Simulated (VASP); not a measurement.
A convergence study with VASP on Ni (fcc): one setting is varied, all else stays as given below, so the limit is that of these other settings. The cell's lengths are 1 % over those of the tabulated start, so it is off equilibrium.

```
CELL_PARAMETERS angstrom
      0.00000     1.77760     1.77760
      1.77760     0.00000     1.77760
      1.77760     1.77760     0.00000
ATOMIC_POSITIONS crystal
  Ni 0.00000 0.00000 0.00000
```
Starting moments (μB, in the order of the record's atoms Ni): 0.8.

Level of theory: PBE GGA, VASP's PBE PAW potentials (set 64) (plane waves; VASP 6.6.1). The tightest run used: 1000 eV cut-off, 20×20×20 Γ-centred mesh, first-order Methfessel-Paxton smearing of 0.10 eV, potentials Ni.

The reference is ENCUT = 1000, which took about 90 core-seconds. The timings are rough (shared machines, no repeats); factors under 2 mean little.

Q: Of the settings ENCUT = 150; ENCUT = 200; ENCUT = 250; ENCUT = 300; ENCUT = 350; ENCUT = 400; ENCUT = 450; ENCUT = 500; ENCUT = 550; ENCUT = 600; ENCUT = 650; ENCUT = 700; ENCUT = 750; ENCUT = 800; ENCUT = 850; ENCUT = 1000, which is the lowest that keeps the difference from the reference in E (eV/atom) within 0.005 from there on, and what does it cost?

A: ENCUT = 400; its cost over the reference is about 1/5.
```json
[
 {"setting": "ENCUT = 150", "difference in E (eV/atom)": "6.0722", "cost over the reference": "about 1/10"},
 {"setting": "ENCUT = 200", "difference in E (eV/atom)": "0.5116", "cost over the reference": "about 1/8"},
 {"setting": "ENCUT = 250", "difference in E (eV/atom)": "0.0309", "cost over the reference": "about 1/6"},
 {"setting": "ENCUT = 300", "difference in E (eV/atom)": "0.0106", "cost over the reference": "about 1/6"},
 {"setting": "ENCUT = 350", "difference in E (eV/atom)": "0.0064", "cost over the reference": "about 1/4"},
 {"setting": "ENCUT = 400", "difference in E (eV/atom)": "0.0015", "cost over the reference": "about 1/5"},
 {"setting": "ENCUT = 450", "difference in E (eV/atom)": "0.0003", "cost over the reference": "about 1/3"},
 {"setting": "ENCUT = 500", "difference in E (eV/atom)": "0.0004", "cost over the reference": "about 1/3"},
 {"setting": "ENCUT = 550", "difference in E (eV/atom)": "0.0003", "cost over the reference": "about 1/3"},
 {"setting": "ENCUT = 600", "difference in E (eV/atom)": "0.0001", "cost over the reference": "about 1/3"},
 {"setting": "ENCUT = 650", "difference in E (eV/atom)": "0.0000", "cost over the reference": "within a factor of 2"},
 {"setting": "ENCUT = 700", "difference in E (eV/atom)": "0.0001", "cost over the reference": "within a factor of 2"},
 {"setting": "ENCUT = 750", "difference in E (eV/atom)": "0.0001", "cost over the reference": "within a factor of 2"},
 {"setting": "ENCUT = 800", "difference in E (eV/atom)": "0.0001", "cost over the reference": "within a factor of 2"},
 {"setting": "ENCUT = 850", "difference in E (eV/atom)": "0.0001", "cost over the reference": "within a factor of 2"},
 {"setting": "ENCUT = 1000", "difference in E (eV/atom)": "0.0000", "cost over the reference": "reference"}
]
```

Left out are rungs that failed or repeat a setting and relaxations that didn't move; long series are thinned to 24 rows.

The compound is Ni in the fcc structure. The cell was not relaxed at this level.
